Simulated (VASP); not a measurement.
OSZICAR of a VASP run on MgSi$_{63}$:

**OSZICAR**
```
       N       E                     dE             d eps       ncg     rms          rms(c)
DAV:   1     0.110745024975E+04    0.11075E+04   -0.94160E+04   320   0.112E+03
DAV:   2    -0.201894090290E+03   -0.13093E+04   -0.12404E+04   416   0.200E+02
DAV:   3    -0.345426176580E+03   -0.14353E+03   -0.13769E+03   392   0.592E+01
DAV:   4    -0.349921494950E+03   -0.44953E+01   -0.44705E+01   384   0.126E+01
DAV:   5    -0.350029170250E+03   -0.10768E+00   -0.10738E+00   384   0.215E+00    0.266E+01
RMM:   6    -0.346838181748E+03    0.31910E+01   -0.17131E+00   320   0.212E+00    0.162E+01
RMM:   7    -0.345164883059E+03    0.16733E+01   -0.50248E+00   320   0.375E+00    0.120E+00
RMM:   8    -0.345201617523E+03   -0.36734E-01   -0.48845E-01   321   0.135E+00    0.821E-01
RMM:   9    -0.345222455236E+03   -0.20838E-01   -0.96813E-02   324   0.618E-01    0.592E-01
RMM:  10    -0.345231913379E+03   -0.94581E-02   -0.27198E-02   320   0.344E-01    0.230E-01
RMM:  11    -0.345234251235E+03   -0.23379E-02   -0.75988E-03   323   0.189E-01    0.173E-01
RMM:  12    -0.345234817700E+03   -0.56646E-03   -0.16174E-03   336   0.871E-02    0.129E-01
RMM:  13    -0.345235147743E+03   -0.33004E-03   -0.78812E-04   320   0.603E-02    0.820E-02
RMM:  14    -0.345235117945E+03    0.29799E-04   -0.20092E-04   320   0.284E-02    0.405E-02
RMM:  15    -0.345235124607E+03   -0.66621E-05   -0.50229E-05   256   0.153E-02
   1 F= -.34523512E+03 E0= -.34519791E+03  d E =-.345235E+03
       N       E                     dE             d eps       ncg     rms          rms(c)
DAV:   1    -0.346018591559E+03   -0.78347E+00   -0.14784E+01   360   0.568E+00    0.155E+00
RMM:   2    -0.346032158396E+03   -0.13567E-01   -0.63839E-01   320   0.160E+00    0.684E-01
RMM:   3    -0.346031400557E+03    0.75784E-03   -0.94735E-02   320   0.683E-01    0.423E-01
RMM:   4    -0.346029059436E+03    0.23411E-02   -0.21388E-02   323   0.307E-01    0.238E-01
RMM:   5    -0.346029235245E+03   -0.17581E-03   -0.69974E-03   333   0.155E-01    0.130E-01
RMM:   6    -0.346029346294E+03   -0.11105E-03   -0.14068E-03   336   0.757E-02    0.731E-02
RMM:   7    -0.346029346800E+03   -0.50607E-06   -0.32019E-04   327   0.365E-02    0.211E-02
RMM:   8    -0.346029352445E+03   -0.56445E-05   -0.78860E-05   270   0.174E-02
   2 F= -.34602935E+03 E0= -.34599192E+03  d E =-.794228E+00
       N       E                     dE             d eps       ncg     rms          rms(c)
DAV:   1    -0.346186956562E+03   -0.15761E+00   -0.99921E+00   320   0.479E+00    0.129E+00
RMM:   2    -0.346196951961E+03   -0.99954E-02   -0.46455E-01   320   0.134E+00    0.729E-01
RMM:   3    -0.346190531988E+03    0.64200E-02   -0.69240E-02   321   0.575E-01    0.384E-01
RMM:   4    -0.346188341982E+03    0.21900E-02   -0.17101E-02   324   0.268E-01    0.203E-01
RMM:   5    -0.346188541557E+03   -0.19958E-03   -0.54485E-03   335   0.134E-01    0.137E-01
RMM:   6    -0.346188471879E+03    0.69678E-04   -0.11029E-03   326   0.648E-02    0.673E-02
RMM:   7    -0.346188497672E+03   -0.25794E-04   -0.30731E-04   325   0.337E-02    0.271E-02
RMM:   8    -0.346188492378E+03    0.52940E-05   -0.72735E-05   269   0.167E-02
   3 F= -.34618849E+03 E0= -.34615102E+03  d E =-.953368E+00
       N       E                     dE             d eps       ncg     rms          rms(c)
DAV:   1    -0.346308473073E+03   -0.11998E+00   -0.30610E+00   344   0.316E+00    0.914E-01
RMM:   2    -0.346317781886E+03   -0.93088E-02   -0.16505E-01   320   0.866E-01    0.409E-01
RMM:   3    -0.346319103430E+03   -0.13215E-02   -0.28030E-02   321   0.395E-01    0.300E-01
RMM:   4    -0.346317992322E+03    0.11111E-02   -0.62280E-03   328   0.185E-01    0.142E-01
RMM:   5    -0.346318064156E+03   -0.71834E-04   -0.17216E-03   332   0.953E-02    0.706E-02
RMM:   6    -0.346318062214E+03    0.19415E-05   -0.47502E-04   335   0.456E-02    0.351E-02
RMM:   7    -0.346318065520E+03   -0.33052E-05   -0.99198E-05   298   0.215E-02
   4 F= -.34631807E+03 E0= -.34628054E+03  d E =-.129573E+00
       N       E                     dE             d eps       ncg     rms          rms(c)
DAV:   1    -0.346328941588E+03   -0.10879E-01   -0.57333E-01   360   0.136E+00    0.391E-01
RMM:   2    -0.346330783766E+03   -0.18422E-02   -0.30670E-02   320   0.375E-01    0.166E-01
RMM:   3    -0.346331180590E+03   -0.39682E-03   -0.52252E-03   321   0.171E-01    0.133E-01
RMM:   4    -0.346330959551E+03    0.22104E-03   -0.11598E-03   326   0.800E-02    0.622E-02
RMM:   5    -0.346330978139E+03   -0.18588E-04   -0.32717E-04   337   0.411E-02    0.356E-02
RMM:   6    -0.346330973828E+03    0.43113E-05   -0.82497E-05   299   0.192E-02
   5 F= -.34633097E+03 E0= -.34629357E+03  d E =-.142481E+00
       N       E                     dE             d eps       ncg     rms          rms(c)
DAV:   1    -0.346349062875E+03   -0.18085E-01   -0.58814E-01   344   0.142E+00    0.443E-01
RMM:   2    -0.346352333235E+03   -0.32704E-02   -0.35729E-02   320   0.410E-01    0.256E-01
RMM:   3    -0.346351564387E+03    0.76885E-03   -0.56768E-03   320   0.186E-01    0.124E-01
RMM:   4    -0.346351441122E+03    0.12326E-03   -0.12050E-03   329   0.876E-02    0.664E-02
RMM:   5    -0.346351468350E+03   -0.27227E-04   -0.36210E-04   336   0.436E-02    0.483E-02
RMM:   6    -0.346351444793E+03    0.23557E-04   -0.10555E-04   303   0.209E-02    0.139E-02
RMM:   7    -0.346351446511E+03   -0.17177E-05   -0.21973E-05   207   0.105E-02
   6 F= -.34635145E+03 E0= -.34631362E+03  d E =-.204727E-01
       N       E                     dE             d eps       ncg     rms          rms(c)
DAV:   1    -0.346352340687E+03   -0.89589E-03   -0.46593E-02   360   0.401E-01    0.125E-01
RMM:   2    -0.346352605631E+03   -0.26494E-03   -0.28719E-03   320   0.116E-01    0.722E-02
RMM:   3    -0.346352551031E+03    0.54601E-04   -0.46197E-04   320   0.530E-02    0.358E-02
RMM:   4    -0.346352540902E+03    0.10129E-04   -0.10020E-04   326   0.251E-02    0.188E-02
RMM:   5    -0.346352543201E+03   -0.22999E-05   -0.29599E-05   216   0.127E-02
   7 F= -.34635254E+03 E0= -.34631464E+03  d E =-.215694E-01
       N       E                     dE             d eps       ncg     rms          rms(c)
DAV:   1    -0.346356353425E+03   -0.38125E-02   -0.13216E-01   344   0.678E-01    0.231E-01
RMM:   2    -0.346357316468E+03   -0.96304E-03   -0.89267E-03   320   0.198E-01    0.168E-01
RMM:   3    -0.346356747126E+03    0.56934E-03   -0.14477E-03   321   0.903E-02    0.603E-02
RMM:   4    -0.346356726754E+03    0.20372E-04   -0.32317E-04   331   0.437E-02    0.335E-02
RMM:   5    -0.346356732240E+03   -0.54857E-05   -0.82397E-05   314   0.210E-02
   8 F= -.34635673E+03 E0= -.34631866E+03  d E =-.418904E-02
```

Which electronic solver shows in the log?

It is blocked Davidson (ALGO = Normal, or the opening steps of other solvers) and then RMM-DIIS (ALGO = Fast or VeryFast). The INCAR had ALGO = Fast.

Can the final energy be trusted as converged?

The calculation finished and met its thresholds. It stopped with EDIFF = 1E-5, NELM = 100, NSW = 60 and EDIFFG = -0.03 after 8 ionic steps (PBE GGA, plane waves, VASP's PBE PAW potentials (set 64)). The cell is charged, with a uniform compensating background. The supercell is sampled at Γ alone, which is coarse: total energies, pressure and levels can be off, energies of defects by several tenths of an eV.

The cell is a supercell with a defect, built from Si (diamond): Mg_Si, charge +2. The run is not spin-polarised, so no state with unpaired spins was tried.
